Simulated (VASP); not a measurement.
Data:

```
CELL_PARAMETERS angstrom
      1.54000    -2.66736     0.00000
      1.54000     2.66736     0.00000
      0.00000     0.00000     5.05000
ATOMIC_POSITIONS crystal
  Si 0.66667 0.33333 0.50000
  Si 0.33333 0.66667 0.00000
  C  0.66667 0.33333 0.87500
  C  0.33333 0.66667 0.37500
```

Level of theory: G0W0 on PBE orbitals, VASP's PBE PAW potentials (set 64) (plane waves; VASP). Settings: PREC = Normal, 500 eV cut-off, 4×4×2 Γ-centred mesh, Gaussian smearing of 0.010 eV, potentials Si_GW C_GW_new.

The mesh is coarse and the basis finite, so the quasiparticle values are not converged.

NBANDS = 128, ENCUTGW = 150 eV, NOMEGA = 64. The PBE levels (eV) that the step starts from are:

| state | KS energy | filling |
|---|---|---|
| k1 (0.00, 0.00, 0.00), band 5 | 7.40 | 2 |
| k1 (0.00, 0.00, 0.00), band 6 | 8.59 | 2 |
| k1 (0.00, 0.00, 0.00), band 7 | 8.73 | 2 |
| k1 (0.00, 0.00, 0.00), band 8 | 8.73 | 2 |
| k1 (0.00, 0.00, 0.00), band 9 | 13.46 | 0 |
| k1 (0.00, 0.00, 0.00), band 10 | 14.91 | 0 |
| k1 (0.00, 0.00, 0.00), band 11 | 15.33 | 0 |
| k1 (0.00, 0.00, 0.00), band 12 | 15.33 | 0 |
| k2 (0.25, 0.00, 0.00), band 5 | 5.77 | 2 |
| k2 (0.25, 0.00, 0.00), band 6 | 6.19 | 2 |
| k2 (0.25, 0.00, 0.00), band 7 | 7.68 | 2 |
| k2 (0.25, 0.00, 0.00), band 8 | 8.13 | 2 |
| k2 (0.25, 0.00, 0.00), band 9 | 12.72 | 0 |
| k2 (0.25, 0.00, 0.00), band 10 | 14.53 | 0 |
| k2 (0.25, 0.00, 0.00), band 11 | 15.94 | 0 |
| k2 (0.25, 0.00, 0.00), band 12 | 16.30 | 0 |
| k6 (0.25, 0.00, 0.50), band 5 | 5.77 | 2 |
| k6 (0.25, 0.00, 0.50), band 6 | 5.77 | 2 |
| k6 (0.25, 0.00, 0.50), band 7 | 7.01 | 2 |
| k6 (0.25, 0.00, 0.50), band 8 | 7.01 | 2 |
| k6 (0.25, 0.00, 0.50), band 9 | 13.17 | 0 |
| k6 (0.25, 0.00, 0.50), band 10 | 13.17 | 0 |
| k6 (0.25, 0.00, 0.50), band 11 | 16.04 | 0 |
| k6 (0.25, 0.00, 0.50), band 12 | 16.04 | 0 |

Task: Give the quasiparticle energies and renormalisation factors Z.

Result: 
```tsv
state	QP energy (eV)	Z
k1 (0.00, 0.00, 0.00), band 5	6.78	0.78
k1 (0.00, 0.00, 0.00), band 6	8.11	0.79
k1 (0.00, 0.00, 0.00), band 7	8.24	0.79
k1 (0.00, 0.00, 0.00), band 8	8.24	0.79
k1 (0.00, 0.00, 0.00), band 9	14.02	0.80
k1 (0.00, 0.00, 0.00), band 10	15.47	0.78
k1 (0.00, 0.00, 0.00), band 11	15.89	0.79
k1 (0.00, 0.00, 0.00), band 12	15.89	0.79
k2 (0.25, 0.00, 0.00), band 5	5.07	0.77
k2 (0.25, 0.00, 0.00), band 6	5.48	0.77
k2 (0.25, 0.00, 0.00), band 7	7.12	0.78
k2 (0.25, 0.00, 0.00), band 8	7.58	0.78
k2 (0.25, 0.00, 0.00), band 9	13.14	0.81
k2 (0.25, 0.00, 0.00), band 10	15.01	0.79
k2 (0.25, 0.00, 0.00), band 11	16.62	0.78
k2 (0.25, 0.00, 0.00), band 12	16.89	0.79
k6 (0.25, 0.00, 0.50), band 5	5.06	0.77
k6 (0.25, 0.00, 0.50), band 6	5.06	0.77
k6 (0.25, 0.00, 0.50), band 7	6.36	0.78
k6 (0.25, 0.00, 0.50), band 8	6.36	0.78
k6 (0.25, 0.00, 0.50), band 9	13.60	0.80
k6 (0.25, 0.00, 0.50), band 10	13.60	0.80
k6 (0.25, 0.00, 0.50), band 11	16.65	0.79
k6 (0.25, 0.00, 0.50), band 12	16.65	0.79
```
On the mesh the gap, from Γ to M (0.50, 0.00, 0.00; not listed above), opens from 2.73 to 3.56 eV. The mesh misses K, where 2H-SiC has its conduction-band minimum, so both values are wider than the crystal's true gap at these levels.

The compound is SiC in the wurtzite structure, the rare 2H polytype. The cell was not relaxed at this level. The k-mesh is coarse (spacing up to 0.62 per Å, 2π included), so the numbers may not be converged in it.
